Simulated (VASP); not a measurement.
# ScAlN2 (P1) in VASP: single point with PBEsol

Aim: the single point of ScAlN2 with PBEsol.

All numbers are computed with VASP 6.6.1; they aren't measurements. Logs are shortened: lines on timing, memory, paths and dates and some standing lists are left out, and cuts for length are marked.

### Step 1. The cell of the first run

The typed cell holds 32 atoms: a = 6.089 Å, b = 6.089 Å, c = 8.638 Å, α = 90.00°, β = 90.00°, γ = 90.00°.

### Step 2. Single point, PBEsol

INCAR reads:

```
SYSTEM = ScAlN2
  PREC = Accurate
  ENCUT = 520
  EDIFF = 1E-6
  ISMEAR = -1
  SIGMA = 0.02
  LREAL = Auto
  LASPH = .TRUE.
  NELM = 120
  ALGO = Normal
  ISIF = 2
  LWAVE = .FALSE.
  LCHARG = .TRUE.
  GGA = PS
  LELF = .TRUE.
  LVHAR = .TRUE.
  NBANDS = 118
  GGA_COMPAT = .FALSE.
```

KPOINTS reads:

```
Automatic mesh
0
G
  2 2 2
  0 0 0
```

POSCAR reads:

```
ScAlN2
1.0
    6.0892170864      0.0000000000      0.0000000000
    0.0000000000      6.0892170864      0.0000000000
    0.0000000000      0.0000000000      8.6379615708
Sc N Al
8 16 8
Direct
    0.0047075017     -0.0073777958      0.0005974789
   -0.0088430088      0.0045383503      0.4956652058
   -0.0021943708      0.4947926732      0.0014591406
   -0.0012466299      0.5132825708      0.4983543820
    0.4998399559     -0.0013550182      0.0013748614
    0.4966149108     -0.0005325808      0.4993003227
    0.5020699634      0.4951253925     -0.0051079181
    0.5020648725      0.5010967677      0.5039482943
   -0.0040988849      0.0054098909      0.2511465213
    0.2520780551      0.2497056647     -0.0087370150
    0.0024735528      0.0074124472      0.7491919184
    0.2551736911      0.2477111554      0.5040737869
    0.0054351815      0.5087910245      0.2501278782
    0.2525869875      0.7485400726      0.0057909496
   -0.0098373895      0.5069554848      0.7474301601
    0.2568165953      0.7471343090      0.5044041889
    0.4916569663      0.0047996318      0.2493671664
    0.7462711438      0.2463993283      0.0090991375
    0.5077432708     -0.0166550147      0.7502432081
    0.7536985354      0.2466881996      0.5106916677
    0.4984291013      0.4982100255      0.2489463495
    0.7518004261      0.7469907766     -0.0036957794
    0.4992068696      0.5021928035      0.7501960905
    0.7578356847      0.7460911535      0.4857992208
    0.2551988175      0.2529977135      0.2569415228
    0.2430522642      0.2638867981      0.7512572204
    0.2558011938      0.7476957933      0.2491615623
    0.2511423026      0.7558121076      0.7499855084
    0.7425670551      0.2380202544      0.2423155027
    0.7424023377      0.2521711705      0.7467107774
    0.7524269434      0.7341865032      0.2496856443
    0.7600845781      0.7578259954      0.7591711246
```

Potentials or basis: VASP PAW PBE potentials, release 64 (Sc_sv, N, Al).

Launch:

```bash
> cat potpaw_PBE.64/Sc_sv/POTCAR potpaw_PBE.64/N/POTCAR potpaw_PBE.64/Al/POTCAR > POTCAR
> mpirun -np 1 vasp_std > vasp.out
```

OUTCAR:

```text
SYSTEM = ScAlN2
   PREC = Accurate
   ENCUT = 520
   EDIFF = 1E-6
   ISMEAR = -1
   LREAL = Auto
   LASPH = .TRUE.
   NELM = 120
   ISIF = 2
   GGA = PS

 ion  position               nearest neighbor table
   1  0.005  0.993  0.001-  14 2.12  22 2.15   9 2.17  11 2.17  10 2.17  18 2.21  32 2.93  28 3.00
                             5 3.02  29 3.02  27 3.03   3 3.03   3 3.06   5 3.07  31 3.08  26 3.08
   2  0.991  0.005  0.496-  20 2.07   9 2.11  24 2.12  12 2.19  11 2.19  16 2.25   4 2.99   6 3.01
                            29 3.02  25 3.02  30 3.04  31 3.06  32 3.07   6 3.08  27 3.09   4 3.10
   3  0.998  0.495  0.001-  22 2.15  13 2.15  10 2.15  18 2.15  14 2.19  15 2.20  26 2.98  31 2.99
                            32 3.01   7 3.02  29 3.03   1 3.03   1 3.06  27 3.07   7 3.07  30 3.07
   4  0.999  0.513  0.498-  24 2.04  16 2.12  13 2.14  15 2.15  20 2.21  12 2.25  31 2.95   2 2.99
                            27 3.02   8 3.03  28 3.04  26 3.05  25 3.05   8 3.07  32 3.07  30 3.09
   5  0.500  0.999  0.001-  18 2.13  14 2.14  17 2.14  10 2.15  22 2.17  19 2.17  29 2.94  32 3.01
                             1 3.02  27 3.02   7 3.02  28 3.03  30 3.07   7 3.07   1 3.07  25 3.08
   6  0.497  0.999  0.499-  12 2.11  16 2.12  17 2.16  19 2.17  20 2.17  24 2.22  25 2.99   2 3.01
                            28 3.02  27 3.03  30 3.03   8 3.04  29 3.05   8 3.05   2 3.08  31 3.11
   7  0.502  0.495  0.995-  23 2.11  18 2.13  10 2.13  22 2.16  14 2.17  21 2.19  26 2.98  30 2.99
                             3 3.02   5 3.02  29 3.03  32 3.03  31 3.05  28 3.05   5 3.07   3 3.07
   8  0.502  0.501  0.504-  16 2.12  23 2.13  12 2.15  24 2.16  20 2.18  21 2.20  30 2.97  25 3.02
                            26 3.02   4 3.03  31 3.03   6 3.04  28 3.04   6 3.05  27 3.06   4 3.07
   9  0.996  0.005  0.251-  29 2.10   2 2.11   1 2.17  25 2.18  31 2.22  27 2.23
[... 17 lines left out ...]
  26  0.243  0.264  0.751-  10 2.08  23 2.13  15 2.14  12 2.14  11 2.14  19 2.35   3 2.98   7 2.98
                            28 3.00   8 3.02  30 3.04   4 3.05  30 3.05   1 3.08  28 3.09   6 3.12
  27  0.256  0.748  0.249-  14 2.10  13 2.11  21 2.12  17 2.12  16 2.20   9 2.23  25 3.01   4 3.02
                             5 3.02  31 3.03   6 3.03   1 3.03   8 3.06  31 3.07   3 3.07   7 3.07
  28  0.251  0.756  0.750-  19 2.09  16 2.12  11 2.15  23 2.16  15 2.20  14 2.21  32 2.99  26 3.00
                             1 3.00   6 3.02   5 3.03   8 3.04   4 3.04   7 3.05  26 3.09  32 3.10
  29  0.743  0.238  0.242-  18 2.02  17 2.09   9 2.10  21 2.17  13 2.30  20 2.32   5 2.94  25 2.97
                             2 3.02  31 3.02   1 3.02   7 3.03   3 3.03   6 3.05  31 3.07  25 3.13
  30  0.742  0.252  0.747-  20 2.04  23 2.12  15 2.16  19 2.17  11 2.17  18 2.27   8 2.97   7 2.99
                            32 3.01   6 3.03  26 3.04   2 3.04  26 3.05   5 3.07   3 3.07  32 3.08
  31  0.752  0.734  0.250-  24 2.04  13 2.06  21 2.11  22 2.19   9 2.22  17 2.29   4 2.95   3 2.99
                            29 3.02  27 3.03   8 3.03   7 3.05   2 3.06  27 3.07  29 3.07   1 3.08
  32  0.760  0.758  0.759-  22 2.05  19 2.06  15 2.08  11 2.12  23 2.23  24 2.36   1 2.93  28 2.99
                             5 3.01   3 3.01  30 3.01   7 3.03   4 3.07   2 3.07  30 3.08  28 3.10

  LATTYP: Found a simple tetragonal cell.
 ALAT       =     6.0892170864
 C/A-ratio  =     1.4185668614

  Lattice vectors:

 A1 = (   6.0892170864,   0.0000000000,   0.0000000000)
 A2 = (   0.0000000000,   6.0892170864,   0.0000000000)
 A3 = (   0.0000000000,   0.0000000000,   8.6379615708)

Analysis of symmetry for initial positions (statically):
=====================================================================
 Subroutine PRICEL returns:
 Original cell was already a primitive cell.

 Routine SETGRP: Setting up the symmetry group for a
 simple tetragonal supercell.

 Subroutine GETGRP returns: Found  1 space group operations
 (whereof  1 operations were pure point group operations)
 out of a pool of 16 trial point group operations.

The static configuration has the point symmetry C_1 .

Analysis of symmetry for dynamics (positions and initial velocities):
=====================================================================
 Subroutine PRICEL returns:
 Original cell was already a primitive cell.

 Routine SETGRP: Setting up the symmetry group for a
 simple tetragonal supercell.

 Subroutine GETGRP returns: Found  1 space group operations
 (whereof  1 operations were pure point group operations)
 out of a pool of 16 trial point group operations.

The dynamic configuration has the point symmetry C_1 .

 Subroutine INISYM returns: Found  1 space group operations
 (whereof  1 operations are pure point group operations),
 and found     1 'primitive' translations

----------------------------------------------------------------------------------------

                                     Primitive cell

  volume of cell :     320.2832

  direct lattice vectors                    reciprocal lattice vectors
[... 93 lines left out ...]

  Shift w.r.t. Gamma in fractional coordinates (k-lattice)
     0.000000000  0.000000000  0.000000000

 Subroutine IBZKPT returns following result:
 ===========================================

 Found      8 irreducible k-points:

 Following reciprocal coordinates:
            Coordinates               Weight
  0.000000  0.000000  0.000000      1.000000
  0.500000  0.000000  0.000000      1.000000
  0.000000  0.500000  0.000000      1.000000
  0.500000  0.500000  0.000000      1.000000
  0.000000  0.000000  0.500000      1.000000
  0.500000  0.000000  0.500000      1.000000
  0.000000  0.500000  0.500000      1.000000
  0.500000  0.500000  0.500000      1.000000
   k-points           NKPTS =      8   k-points in BZ     NKDIM =      8   number of bands    NBANDS=    118
   number of dos      NEDOS =    301   number of ions     NIONS =     32
   total plane-waves  NPLWV = 147456
   dimension x,y,z NGX =    48 NGY =   48 NGZ =   64
   dimension x,y,z NGXF=    96 NGYF=   96 NGZF=  128
   ions per type =               8  16   8
   NGX,Y,Z   is equivalent  to a cutoff of  13.10, 13.10, 12.32 a.u.
   NGXF,Y,Z  is equivalent  to a cutoff of  26.21, 26.21, 24.63 a.u.
 SYSTEM =  ScAlN2
   PREC   = accura    normal or accurate (medium, high low for compatibility)
   ISTART =      0    job   : 0-new  1-cont  2-samecut
   ICHARG =      2    charge: 1-file 2-atom 10-const
   ISPIN  =      1    spin polarized calculation?
   LNONCOLLINEAR =      F non collinear calculations
   LSORBIT =      F    spin-orbit coupling
   LASPH  =      T    aspherical Exc in radial PAW
   ENCUT  =  520.0 eV  38.22 Ry    6.18 a.u.  11.32 11.32 16.06*2*pi/ulx,y,z
   NELM   =    120;   NELMIN=  2; NELMDL= -5     # of ELM steps
   EDIFF  = 0.1E-05   stopping-criterion for ELM
   LREAL  =      T    real-space projection
   EDIFFG = 0.1E-04   stopping-criterion for IOM
   NSW    =      0    number of steps for IOM
   IBRION =     -1    ionic relax: 0-MD 1-quasi-New 2-CG
   NFREE  =      0    steps in history (QN), initial steepest desc. (CG)
   ISIF   =      2    stress and relaxation
   ISYM   =      2    0-nonsym 1-usesym 2-fastsym
   POTIM  = 0.5000    time-step for ionic-motion
   TEBEG  =    0.0;   TEEND  =   0.0 temperature during run
   PSTRESS=    0.0 pullay stress
   NELECT =     192.0000    total number of electrons
   NUPDOWN=      -1.0000    fix difference up-down
   EMIN   =  10.00;   EMAX   =-10.00  energy-range for DOS
   EFERMI =   0.00;   METHOD = LEGACY
   ISMEAR =    -1;   SIGMA  =   0.02  broadening in eV -4-tet -1-fermi 0-gaus
   EFERMI_NEDOS =   21; number of points for ismear=-14 and -15
   IALGO  =     38    algorithm
   IMIX   =      4    mixing-type and parameters
     AMIX     =   0.40;   BMIX     =  1.00
     AMIX_MAG =   1.60;   BMIX_MAG =  1.00
  volume/ion in A,a.u.               =      10.01        67.54
  Fermi-wavevector in a.u.,A,eV,Ry     =   1.380375  2.608531 25.925030  1.905436
  Thomas-Fermi vector in A             =   2.505258
   LORBIT       =      0    0 simple, 1 ext, 2 COOP (PROOUT), +10 PAW based schemes
   GGA     = PS    functional components
   LHFCALC =     F    Hartree Fock is set to
   AEXX    =    0.0000 exact exchange contribution
   IVDW    =     0    specifies the selected vdW correction
   LEPSILON=     F    determine dielectric tensor
   LRPA    =     F    only Hartree local field effects (RPA)
 non-spin polarized calculation
  energy-cutoff  :      520.00
  volume of cell :      320.28
 maximum number of plane-waves:      8672
 NGX is ok and might be reduce to    48
   NGX = 23   NGY = 23   NGZ = 33

 number of electron     191.9999999 magnetization

 Free energy of the ion-electron system (eV)
  ---------------------------------------------------
  ext. energy  EPLUGINS =         0.00000000
  ---------------------------------------------------
  free energy    TOTEN  =      -271.19661785 eV

  energy without entropy =     -271.19661784  energy(sigma->0) =     -271.19661785

 E-fermi :   7.6915     XC(G=0): -12.1877

 val. band max:        7.3572236713   @ k =   0.0000   0.0000   0.0000
 cond. band min:       8.0278484455   @ k =   0.0000   0.0000   0.0000
 fundamental gap:      0.6706247742
 Fermi energy:         7.6914611344

 k-point     1 :       0.0000    0.0000    0.0000
  band No.  band energies     occupation
      1     -40.2232      2.00000
      2     -40.1546      2.00000
      3     -40.1110      2.00000
      4     -40.0806      2.00000
      5     -40.0547      2.00000
      6     -40.0183      2.00000
[... 877 lines left out ...]
    107      11.6156      0.00000
    108      11.6663      0.00000
 [bands above 108 left out]

------------------------ aborting loop because EDIFF is reached ----------------------------------------

  FORCE on cell =-STRESS in cart. coord.  units (eV):
  Direction    XX          YY          ZZ          XY          YZ          ZX
  --------------------------------------------------------------------------------------
  -------------------------------------------------------------------------------------
  Total       -0.4810281     -0.3213260      0.2939019     -0.9641574      0.1306169      0.1818596
  in kB       -2.4062838     -1.6073937      1.4702079     -4.8230784      0.6533952      0.9097301
  external PRESSURE =      -0.8478232 kB  Pullay stress =       0.0000000 kB

 VOLUME and BASIS-vectors are now :
 -----------------------------------------------------------------------------
  energy-cutoff  :      520.00
  volume of cell :      320.28
      direct lattice vectors                 reciprocal lattice vectors
     6.089217086  0.000000000  0.000000000     0.164224725  0.000000000  0.000000000
     0.000000000  6.089217086  0.000000000     0.000000000  0.164224725  0.000000000
     0.000000000  0.000000000  8.637961571     0.000000000  0.000000000  0.115768054

 POSITION                                       TOTAL-FORCE (eV/Angst)
 -----------------------------------------------------------------------------------
      0.02866      6.04429      0.00516        -0.101019      0.504546      0.131905
      6.03537      0.02764      4.28154         0.664586      0.212467      0.402216
      6.07586      3.01290      0.01260         0.465088     -0.071363     -0.027172
      6.08163      3.12549      4.30477         0.175179     -1.061895      0.149059
      3.04363      6.08097      0.01188        -0.076835     -0.278279     -0.407237
      3.02400      6.08597      4.31294         0.069618      0.087251      0.414582
[... 24 lines left out ...]
      4.58169      4.47062      2.15678         0.133168      0.258948      0.139357
      4.62832      4.61457      6.55769        -0.365443     -0.093996     -0.249681
 -----------------------------------------------------------------------------------
    total drift:                                0.004844      0.003321     -0.001345

  FREE ENERGIE OF THE ION-ELECTRON SYSTEM (eV)
  ---------------------------------------------------
  free  energy   TOTEN  =      -271.1966178548 eV

  energy  without entropy=     -271.1966178442  energy(sigma->0) =     -271.19661785
```

Wall time 7.8 min (1 thread of Oxide Virtual Turin-like, shared host); peak memory 0.45 GiB.

Results:

```
Free energy            : -271.1966 eV
Pressure               : -0.1 GPa
Largest force          : 1.087 eV/Å
Band gap on the k mesh : 0.67 eV
```

Forces in eV/Å, atoms in the order of the input:
```
Sc  -0.101  0.505  0.132
Sc   0.665  0.212  0.402
Sc   0.465 -0.071 -0.027
Sc   0.175 -1.062  0.149
Sc  -0.077 -0.278 -0.407
Sc   0.070  0.087  0.415
Sc  -0.424  0.231  0.470
Sc  -0.085 -0.005 -0.349
N    0.140  0.210 -0.405
N   -0.270  0.104 -0.174
N   -0.104 -0.388  0.308
N   -0.143  0.213 -0.343
N    0.072 -0.383 -0.196
N   -0.224 -0.021 -0.096
N    0.369  0.047  0.595
N   -0.247  0.163 -0.046
N    0.076 -0.066  0.118
N    0.389  0.167 -0.246
N    0.131  0.399  0.087
N   -0.321  0.263 -0.290
N    0.136 -0.055  0.143
N    0.081  0.142  0.296
N   -0.109 -0.402  0.065
N   -0.635  0.309  0.081
Al  -0.292 -0.008 -0.143
Al  -0.198 -0.479 -0.243
Al  -0.148 -0.014 -0.090
Al   0.263  0.165 -0.212
Al   0.216  0.115  0.326
Al   0.364 -0.265 -0.210
Al   0.133  0.259  0.139
Al  -0.365 -0.094 -0.250
```

Stress tensor (GPa, compression positive):
```
-0.24 -0.48  0.09
-0.48 -0.16  0.07
 0.09  0.07  0.15
```

Caveat: the k points lie up to 0.52 Å⁻¹ apart; the atoms stand as in a frame of molecular dynamics; semilocal functionals underestimate gaps, and a narrow one can read as zero; the PAW data sets were made with another functional, which shifts forces and pressure a little. A k mesh can miss the band edges.
